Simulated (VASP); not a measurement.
```
Li
1.0
   -1.74500     1.74500     1.74500
    1.74500    -1.74500     1.74500
    1.74500     1.74500    -1.74500
Li
1
Direct
  0.00000   0.00000   0.00000
```

Calculation: PBE GGA, VASP's PBE PAW potentials (set 64) (plane waves; VASP 6.6.1). Numerical set-up: 480 eV cut-off, 13×13×13 Γ-centred mesh, first-order Methfessel-Paxton smearing of 0.10 eV, potentials Li_sv.

Energy and stress use the plane-wave basis of the starting cell. The Pulay stress of this unconverged basis isn't corrected, so the cell shrinks somewhat too far and the energy gain comes out too large.

Q: The ions, cell shape and volume are relaxed. Predict the relaxed structure.

A: 
```
Li
1.0
   -1.70819     1.70819     1.70819
    1.70819    -1.70819     1.70819
    1.70819     1.70819    -1.70819
Li
1
Direct
  0.00000   0.00000   0.00000
```
Space group Im-3m (229), at a tolerance of 0.03 Å.

Q: How do energy and volume change from the first to the last step?

A: The energy (σ→0) changes by -4.4 meV/atom and the volume by -6.2 %, in 4 ionic steps.

```json
[
 {"step": "1", "E(σ→0) (eV)": "-1.9039", "max force (eV/Å)": "0.000", "pressure (GPa)": "-1.05", "volume (Å³)": "21.25"},
 {"step": "2", "E(σ→0) (eV)": "-1.9063", "max force (eV/Å)": "0.000", "pressure (GPa)": "-0.73", "volume (Å³)": "20.83"},
 {"step": "3", "E(σ→0) (eV)": "-1.9084", "max force (eV/Å)": "0.000", "pressure (GPa)": "-0.09", "volume (Å³)": "20.04"},
 {"step": "4", "E(σ→0) (eV)": "-1.9084", "max force (eV/Å)": "0.000", "pressure (GPa)": "0.00", "volume (Å³)": "19.94"}
]
```

The compound is Li in the bcc structure. This run relaxes it. Symmetry was kept, so distortions that lower it aren't found.
